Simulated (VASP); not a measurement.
# HgGeS2 (CuAu-ordered zincblende type (invented)) (P-4m2) in VASP: a series of runs

HgGeS2 (CuAu-ordered zincblende type (invented)) is run at these levels: PBE; tasks: single point, relaxation of cell and atoms.

Everything below comes from runs of VASP 6.6.1. Logs are shortened: lines on timing, memory, paths and dates and some standing lists are left out, and cuts for length are marked.

### 1 The cell of the first run

It takes space group P-4m2 (No. 115, tetragonal). The conventional cell has a = 3.821 Å, b = 3.821 Å, c = 5.404 Å, α = 90.00°, β = 90.00°, γ = 90.00°. Within 3.1 Å of Hg (site symmetry -4m2) lie 4 S at 2.34 Å. Ge (site symmetry -4m2) has 4 S at 2.34 Å within 3.1 Å. Within 3.1 Å of S (site symmetry 2mm) lie 2 Hg at 2.34 Å and 2 Ge at 2.34 Å.

### 2 Single point, PBE

INCAR reads:

```
PREC = Accurate
ENCUT = 520
EDIFF = 1E-6
ISMEAR = 0
SIGMA = 0.1
LREAL = False
LASPH = True
NELM = 80
ALGO = Normal
ISIF = 2
LWAVE = False
LCHARG = False
GGA = PE
NBANDS = 27
```

KPOINTS reads:

```
Automatic mesh
0
Gamma
  6 6 4
```

POSCAR reads:

```
HgGeS2
1.0
    3.8212000000      0.0000000000      0.0000000000
    0.0000000000      3.8212000000      0.0000000000
    0.0000000000      0.0000000000      5.4040000000
Hg Ge S
1 1 2
Direct
    0.0000000000      0.0000000000      0.0000000000
    0.5000000000      0.5000000000      0.5000000000
    0.0000000000      0.5000000000      0.2500000000
    0.5000000000      0.0000000000      0.7500000000
```

Potentials or basis: VASP PAW PBE potentials, release 64 (Hg, Ge_d, S).

Run with:

```sh
$ cat potpaw_PBE.64/Hg/POTCAR potpaw_PBE.64/Ge_d/POTCAR potpaw_PBE.64/S/POTCAR > POTCAR
$ mpirun -np 1 vasp_std > vasp.out
```

OUTCAR:

```text
PREC = Accurate
   ENCUT = 520
   EDIFF = 1E-6
   ISMEAR = 0
   LREAL = False
   LASPH = True
   NELM = 80
   ISIF = 2
   GGA = PE

 ion  position               nearest neighbor table
   1  0.000  0.000  0.000-   3 2.34   4 2.34   3 2.34   4 2.34
   2  0.500  0.500  0.500-   3 2.34   4 2.34   4 2.34   3 2.34
   3  0.000  0.500  0.250-   1 2.34   2 2.34   1 2.34   2 2.34
   4  0.500  0.000  0.750-   1 2.34   2 2.34   2 2.34   1 2.34

  LATTYP: Found a simple tetragonal cell.
 ALAT       =     3.8212000000
 C/A-ratio  =     1.4142154297

  Lattice vectors:

 A1 = (   3.8212000000,   0.0000000000,   0.0000000000)
 A2 = (   0.0000000000,   3.8212000000,   0.0000000000)
 A3 = (   0.0000000000,   0.0000000000,   5.4040000000)

Analysis of symmetry for initial positions (statically):
=====================================================================
 Subroutine PRICEL returns:
 Original cell was already a primitive cell.

 Routine SETGRP: Setting up the symmetry group for a
 simple tetragonal supercell.

 Subroutine GETGRP returns: Found  8 space group operations
 (whereof  8 operations were pure point group operations)
 out of a pool of 16 trial point group operations.

The static configuration has the point symmetry D_2d.

Analysis of symmetry for dynamics (positions and initial velocities):
=====================================================================
 Subroutine PRICEL returns:
 Original cell was already a primitive cell.

 Routine SETGRP: Setting up the symmetry group for a
 simple tetragonal supercell.

 Subroutine GETGRP returns: Found  8 space group operations
 (whereof  8 operations were pure point group operations)
 out of a pool of 16 trial point group operations.

The dynamic configuration has the point symmetry D_2d.

 Subroutine INISYM returns: Found  8 space group operations
 (whereof  8 operations are pure point group operations),
 and found     1 'primitive' translations

----------------------------------------------------------------------------------------

                                     Primitive cell

  volume of cell :      78.9069

  direct lattice vectors                    reciprocal lattice vectors
     3.821200000  0.000000000  0.000000000     0.261697896  0.000000000  0.000000000
     0.000000000  3.821200000  0.000000000     0.000000000  0.261697896  0.000000000
     0.000000000  0.000000000  5.404000000     0.000000000  0.000000000  0.185048113

  length of vectors
     3.821200000  3.821200000  5.404000000     0.261697896  0.261697896  0.185048113

  position of ions in fractional coordinates (direct lattice)
     0.000000000  0.000000000  0.000000000
     0.500000000  0.500000000  0.500000000
     0.000000000  0.500000000  0.250000000
     0.500000000  0.000000000  0.750000000

  ion indices of the primitive-cell ions
   primitive index   ion index
                 1           1
                 2           2
                 3           3
                 4           4

----------------------------------------------------------------------------------------

 KPOINTS: Automatic mesh

Automatic generation of k-mesh.
 Grid dimensions read from file:
 generate k-points for:    6    6    4

 Generating k-lattice:

  Cartesian coordinates                     Fractional coordinates (reciprocal lattice)
     0.043616316  0.000000000  0.000000000     0.166666667  0.000000000  0.000000000
     0.000000000  0.043616316  0.000000000     0.000000000  0.166666667  0.000000000
     0.000000000  0.000000000  0.046262028     0.000000000  0.000000000  0.250000000

  Length of vectors
     0.043616316  0.043616316  0.046262028

  Shift w.r.t. Gamma in fractional coordinates (k-lattice)
     0.000000000  0.000000000  0.000000000

 Subroutine IBZKPT returns following result:
 ===========================================

 Found     30 irreducible k-points:

 Following reciprocal coordinates:
            Coordinates               Weight
  0.000000  0.000000  0.000000      1.000000
  0.166667  0.000000  0.000000      4.000000
  0.333333  0.000000  0.000000      4.000000
  0.500000  0.000000  0.000000      2.000000
  0.166667  0.166667  0.000000      4.000000
  0.333333  0.166667  0.000000      8.000000
[... 16 lines left out ...]
  0.333333  0.000000  0.500000      4.000000
  0.500000  0.000000  0.500000      2.000000
 [... further k-points ...]
   k-points           NKPTS =     30   k-points in BZ     NKDIM =     30   number of bands    NBANDS=     27
   number of dos      NEDOS =    301   number of ions     NIONS =      4
   total plane-waves  NPLWV =  31360
   dimension x,y,z NGX =    28 NGY =   28 NGZ =   40
   dimension x,y,z NGXF=    56 NGYF=   56 NGZF=   80
   ions per type =               1   1   2
   NGX,Y,Z   is equivalent  to a cutoff of  12.18, 12.18, 12.31 a.u.
   NGXF,Y,Z  is equivalent  to a cutoff of  24.36, 24.36, 24.61 a.u.
 SYSTEM =  unknown system
   PREC   = accura    normal or accurate (medium, high low for compatibility)
   ISTART =      0    job   : 0-new  1-cont  2-samecut
   ICHARG =      2    charge: 1-file 2-atom 10-const
   ISPIN  =      1    spin polarized calculation?
   LNONCOLLINEAR =      F non collinear calculations
   LSORBIT =      F    spin-orbit coupling
   LASPH  =      T    aspherical Exc in radial PAW
   ENCUT  =  520.0 eV  38.22 Ry    6.18 a.u.   7.10  7.10 10.05*2*pi/ulx,y,z
   NELM   =     80;   NELMIN=  2; NELMDL= -5     # of ELM steps
   EDIFF  = 0.1E-05   stopping-criterion for ELM
   LREAL  =      F    real-space projection
[... 7 lines left out ...]
   TEBEG  =    0.0;   TEEND  =   0.0 temperature during run
   PSTRESS=    0.0 pullay stress
   NELECT =      38.0000    total number of electrons
   NUPDOWN=      -1.0000    fix difference up-down
   EMIN   =  10.00;   EMAX   =-10.00  energy-range for DOS
   EFERMI =   0.00;   METHOD = LEGACY
   ISMEAR =     0;   SIGMA  =   0.10  broadening in eV -4-tet -1-fermi 0-gaus
   EFERMI_NEDOS =   21; number of points for ismear=-14 and -15
   IALGO  =     38    algorithm
   IMIX   =      4    mixing-type and parameters
     AMIX     =   0.40;   BMIX     =  1.00
     AMIX_MAG =   1.60;   BMIX_MAG =  1.00
  volume/ion in A,a.u.               =      19.73       133.12
  Fermi-wavevector in a.u.,A,eV,Ry     =   1.283210  2.424915 22.403733  1.646628
  Thomas-Fermi vector in A             =   2.415476
   LORBIT       =      0    0 simple, 1 ext, 2 COOP (PROOUT), +10 PAW based schemes
   GGA     = PE    functional components
   LHFCALC =     F    Hartree Fock is set to
   AEXX    =    0.0000 exact exchange contribution
   IVDW    =     0    specifies the selected vdW correction
   LEPSILON=     F    determine dielectric tensor
   LRPA    =     F    only Hartree local field effects (RPA)
 non-spin polarized calculation
 Gauss-broadening in eV      SIGMA  =   0.10
  energy-cutoff  :      520.00
  volume of cell :       78.91
 maximum number of plane-waves:      2148
   NGX = 15   NGY = 15   NGZ = 21

 number of electron      37.9999974 magnetization

 Free energy of the ion-electron system (eV)
  ---------------------------------------------------
  ext. energy  EPLUGINS =         0.00000000
  ---------------------------------------------------
  free energy    TOTEN  =       -10.68906038 eV

  energy without entropy =      -10.68205297  energy(sigma->0) =      -10.68555668

 E-fermi :   6.6731     XC(G=0): -10.3008

 val. band max:        6.6477618267   @ k =   0.3333   0.3333   0.2500
 cond. band min:       6.7003382358   @ k =   0.5000   0.3333   0.5000
 fundamental gap:      0.0525764091
 Fermi energy:         6.6731420649

 k-point     1 :       0.0000    0.0000    0.0000
  band No.  band energies     occupation
      1     -18.9515      2.00000
      2     -18.9112      2.00000
      3     -18.9112      2.00000
      4     -18.9033      2.00000
      5     -18.8783      2.00000
      6     -10.2371      2.00000
[... 19 lines left out ...]
     26      15.0140      0.00000
     27      15.0451      0.00000

 k-point     2 :       0.1667    0.0000    0.0000
  band No.  band energies     occupation
      1     -18.9484      2.00000
      2     -18.9137      2.00000
      3     -18.9111      2.00000
      4     -18.9041      2.00000
      5     -18.8774      2.00000
      6     -10.0660      2.00000
[... 19 lines left out ...]
     26      13.7161      0.00000
     27      14.0124      0.00000

 k-point     3 :       0.3333    0.0000    0.0000
  band No.  band energies     occupation
      1     -18.9419      2.00000
      2     -18.9191      2.00000
      3     -18.9109      2.00000
      4     -18.9057      2.00000
      5     -18.8754      2.00000
      6      -9.6187      2.00000
[... 19 lines left out ...]
     26      12.8428      0.00000
     27      13.3748      0.00000

 k-point     4 :       0.5000    0.0000    0.0000
  band No.  band energies     occupation
      1     -18.9381      2.00000
      2     -18.9223      2.00000
      3     -18.9108      2.00000
      4     -18.9065      2.00000
      5     -18.8744      2.00000
      6      -9.1927      2.00000
[... 19 lines left out ...]
     26      12.5852      0.00000
     27      13.9304      0.00000
[... 516 lines left out ...]
      4     -18.9041      2.00000
      5     -18.8772      2.00000
      6      -9.6083      2.00000
[... 19 lines left out ...]
     26      12.1589      0.00000
     27      13.3532      0.00000

 k-point    23 :       0.3333    0.0000    0.5000
  band No.  band energies     occupation
      1     -18.9419      2.00000
      2     -18.9193      2.00000
      3     -18.9109      2.00000
      4     -18.9057      2.00000
      5     -18.8753      2.00000
      6      -9.3406      2.00000
[... 19 lines left out ...]
     26      11.7383      0.00000
     27      14.3630      0.00000

 k-point    24 :       0.5000    0.0000    0.5000
  band No.  band energies     occupation
      1     -18.9381      2.00000
      2     -18.9226      2.00000
      3     -18.9108      2.00000
      4     -18.9065      2.00000
      5     -18.8742      2.00000
      6      -9.1853      2.00000
[... 19 lines left out ...]
     26      12.5044      0.00000
     27      14.2042      0.00000

 [... further k-points ...]

------------------------ aborting loop because EDIFF is reached ----------------------------------------

  FORCE on cell =-STRESS in cart. coord.  units (eV):
  Direction    XX          YY          ZZ          XY          YZ          ZX
  --------------------------------------------------------------------------------------
  -------------------------------------------------------------------------------------
  Total       15.6319317     15.6319317     14.4783467      0.0000000      0.0000000      0.0000000
  in kB      317.4010447    317.4010447    293.9778961      0.0000000      0.0000000      0.0000000
  external PRESSURE =     309.5933285 kB  Pullay stress =       0.0000000 kB

 VOLUME and BASIS-vectors are now :
 -----------------------------------------------------------------------------
  energy-cutoff  :      520.00
  volume of cell :       78.91
      direct lattice vectors                 reciprocal lattice vectors
     3.821200000  0.000000000  0.000000000     0.261697896  0.000000000  0.000000000
     0.000000000  3.821200000  0.000000000     0.000000000  0.261697896  0.000000000
     0.000000000  0.000000000  5.404000000     0.000000000  0.000000000  0.185048113

 POSITION                                       TOTAL-FORCE (eV/Angst)
 -----------------------------------------------------------------------------------
      0.00000      0.00000      0.00000         0.000000     -0.000000     -0.000000
      1.91060      1.91060      2.70200         0.000000      0.000000     -0.000000
      0.00000      1.91060      1.35100         0.000000     -0.000000      0.878084
      1.91060      0.00000      4.05300         0.000000     -0.000000     -0.878084
 -----------------------------------------------------------------------------------
    total drift:                                0.000000      0.000000      0.000000

  FREE ENERGIE OF THE ION-ELECTRON SYSTEM (eV)
  ---------------------------------------------------
  free  energy   TOTEN  =       -10.6890603833 eV

  energy  without entropy=      -10.6820529725  energy(sigma->0) =      -10.68555668
```

It took 22 s on 1 thread of Intel Xeon 6975P-C (Granite Rapids), shared host; peak memory 0.21 GiB.

What came out:

```yaml
Free_energy: -10.6891 eV
Pressure: 31.0 GPa
Largest_force: 0.878 eV/Å
Band_gap_on_the_k_mesh: zero (band 19 reaches 6.97 eV, above the bottom of band 20 at 6.10 eV)
```

Forces in eV/Å, atoms in the order of the input:
```
Hg   0.000  0.000  0.000
Ge   0.000  0.000  0.000
S    0.000  0.000  0.878
S    0.000  0.000 -0.878
```

Caveat: spin-orbit coupling is left out, which moves the levels of the heavy elements.

### 3 Single point, PBE

This run uses another cell than the first one, of 27.65 Å³/atom, 1.402 times its volume.

INCAR reads:

```
SYSTEM = HgGeS2
PREC     = Accurate       ! precision mode
ENCUT    = 520            ! plane-wave cutoff, eV
EDIFF    = 1E-6           ! SCF threshold, eV
ISMEAR   = 0              ! smearing method
SIGMA    = 0.1            ! smearing width, eV
LREAL    = .False.        ! projectors in reciprocal space
LASPH    = .True.         ! aspherical terms in the spheres
NELM     = 100            ! most SCF steps
ALGO     = Normal         ! electronic algorithm
ISIF     = 2              ! what is computed and relaxed
LWAVE    = .False.        ! write WAVECAR
LCHARG   = .False.        ! write CHGCAR
GGA      = PE             ! functional
NBANDS   = 27             ! bands
```

KPOINTS reads:

```
regular mesh
0
Gamma
  6 6 4
  0 0 0
```

POSCAR reads:

```
HgGeS2
1.0
    4.3005066956      0.0000000000      0.0000000000
    0.0000000000      4.3005066956      0.0000000000
    0.0000000000      0.0000000000      5.9800900696
Hg Ge S
1 1 2
Direct
    0.0000000000      0.0000000000      0.0000000000
    0.5000000000      0.5000000000      0.5000000000
    0.0000000000      0.5000000000      0.2460223936
    0.5000000000      0.0000000000      0.7539776064
```

Potentials or basis: VASP PAW PBE potentials, release 64 (Hg, Ge_d, S).

Run with:

```sh
$ cat potpaw_PBE.64/Hg/POTCAR potpaw_PBE.64/Ge_d/POTCAR potpaw_PBE.64/S/POTCAR > POTCAR
$ mpirun -np 1 vasp_std > vasp.out
```

Run time: 30 s. Hardware: 1 thread of Intel Xeon 6975P-C (Granite Rapids), shared host; peak memory 0.26 GiB.

The run converged. Its results:

```yaml
Free_energy: -13.0479 eV
Pressure: 0.1 GPa
Largest_force: 0.030 eV/Å
```

Forces in eV/Å, atoms in the order of the input:
```
Hg   0.000  0.000  0.000
Ge   0.000  0.000  0.000
S    0.000  0.000  0.030
S    0.000  0.000 -0.030
```

Levels at points of the mesh, in eV from the Fermi level:
```
           k point  band 17  band 18  band 19  band 20  band 21  band 22
(0.00, 0.00, 0.00)    -1.71    -1.62    -1.62     0.59     0.73     2.51
(0.50, 0.00, 0.00)    -3.11    -2.02    -0.84     1.56     2.51     2.68
(0.50, 0.50, 0.00)    -3.50    -2.89    -0.37     1.04     1.04     1.68
(0.00, 0.00, 0.50)    -2.26    -2.26    -0.68     0.38     1.38     2.92
(0.50, 0.00, 0.50)    -2.14    -1.98    -1.95     0.04     2.55     2.82
(0.50, 0.50, 0.50)    -3.86    -3.44     0.01     2.46     2.46     2.70
```

Caveat: spin-orbit coupling is left out, which moves the levels of the heavy elements.

### 4 Relaxation of cell and atoms, PBE

INCAR reads:

```
PREC     = Accurate       # precision mode
ENCUT    = 600            # plane-wave cutoff, eV
EDIFF    = 1E-6           # SCF threshold, eV
ISMEAR   = 0              # smearing method
SIGMA    = 0.1            # smearing width, eV
LREAL    = False          # projectors in reciprocal space
LASPH    = True           # aspherical terms in the spheres
NELM     = 60             # most SCF steps
ALGO     = Normal         # electronic algorithm
ISIF     = 3              # what is computed and relaxed
LWAVE    = False          # write WAVECAR
LCHARG   = False          # write CHGCAR
GGA      = PE             # functional
IBRION   = 2              # ionic algorithm
NSW      = 100            # ionic steps
EDIFFG   = -0.05          # ionic threshold
```

KPOINTS reads:

```
Automatic mesh
0
Gamma
  6 6 4
```

POSCAR reads:

```
HgGeS2
1.0
    3.8212000000      0.0000000000      0.0000000000
    0.0000000000      3.8212000000      0.0000000000
    0.0000000000      0.0000000000      5.4040000000
Hg Ge S
1 1 2
Direct
    0.0000000000      0.0000000000      0.0000000000
    0.5000000000      0.5000000000      0.5000000000
    0.0000000000      0.5000000000      0.2500000000
    0.5000000000      0.0000000000      0.7500000000
```

Run with:

```sh
$ cat potpaw_PBE.64/Hg/POTCAR potpaw_PBE.64/Ge_d/POTCAR potpaw_PBE.64/S/POTCAR > POTCAR
$ mpirun -np 1 vasp_std > vasp.out
```

Run time: 2.7 min. Hardware: 1 thread of Intel Xeon 6975P-C (Granite Rapids), shared host; peak memory 0.27 GiB.

It converged, with:

* Free energy: -13.0382 eV
* Relaxed volume: 27.61 Å³/atom
* Relaxed cell: a = 4.301 Å, b = 4.301 Å, c = 5.970 Å, α = 90.00°, β = 90.00°, γ = 90.00°
* Space group after relaxing (to 0.05 Å): P-4m2 (No. 115)
* Energy gained by relaxing: 587.1 meV/atom
* Ionic steps: 9
* Pressure after relaxing: 0.2 GPa
* Largest force after relaxing: 0.010 eV/Å

Forces in eV/Å, atoms in the order of the input:
```
Hg   0.000  0.000  0.000
Ge   0.000  0.000  0.000
S    0.000  0.000  0.010
S    0.000  0.000 -0.010
```

The path:
```csv
step,energy change (eV),largest force (eV/Å),pressure (GPa),volume (Å³)
1,0.0000,0.8784,31.00,78.91
2,-1.9467,0.2290,-5.20,131.01
3,-2.3329,0.2768,0.32,110.16
4,-2.3333,0.2784,-0.04,110.97
5,-2.3396,0.2127,-0.15,111.16
6,-2.3466,0.0919,-0.28,111.53
7,-2.3412,0.1713,-0.52,112.27
8,-2.3478,0.0186,-0.33,111.74
9,-2.3483,0.0099,0.22,110.42
```

Final structure:
```
CELL_PARAMETERS angstrom
4.30075 0.00000 0.00000
0.00000 4.30075 0.00000
0.00000 0.00000 5.96987
ATOMIC_POSITIONS crystal
Hg 0.00000 0.00000 0.00000
Ge 0.50000 0.50000 0.50000
S 0.00000 0.50000 0.24670
S 0.50000 0.00000 0.75330
```

Levels at points of the mesh, in eV from the Fermi level:
```tsv
k point	band 17	band 18	band 19	band 20	band 21	band 22
(0.00, 0.00, 0.00)	-1.72	-1.63	-1.63	0.58	0.71	2.52
(0.50, 0.00, 0.00)	-3.14	-2.03	-0.85	1.55	2.52	2.68
(0.50, 0.50, 0.00)	-3.51	-2.90	-0.35	1.03	1.03	1.66
(0.00, 0.00, 0.50)	-2.27	-2.27	-0.70	0.38	1.36	2.91
(0.50, 0.00, 0.50)	-2.15	-1.98	-1.96	0.03	2.55	2.83
(0.50, 0.50, 0.50)	-3.88	-3.46	0.02	2.47	2.47	2.68
```

Caveat: the volume moved by over 15 % at a fixed basis, so the end points are rough; spin-orbit coupling is left out, which moves the levels of the heavy elements; the relaxation stopped at a loose force limit of 0.05 eV/Å, so its end isn't a converged minimum.

### 5 The runs side by side

```csv
task,cell,cutoff (eV),pressure (GPa),largest force (eV/Å)
single point,"a = 3.821, b = 3.821, c = 5.404 Å, 4 atoms",520,31.0,0.88
single point,"a = 4.301, b = 4.301, c = 5.980 Å, 4 atoms",520,0.1,0.03
relaxation of cell and atoms,"relaxed from a = 3.821, b = 3.821, c = 5.404 Å, 4 atoms",600,0.2,0.01
```

Alike in all rows: level PBE; potentials or basis VASP PAW PBE potentials, release 64 (Hg, Ge_d, S); no spin polarisation; k mesh 6 × 6 × 4; smearing gaussian 0.1 eV.

Caveats: spin-orbit coupling is left out, which moves the levels of the heavy elements; the volume moved by over 15 % at a fixed basis, so the end points are rough (some runs); the relaxation stopped at a loose force limit of 0.05 eV/Å, so its end isn't a converged minimum (some runs).

Total energies depend on the potentials used, so only differences within one code and one set of settings carry meaning.
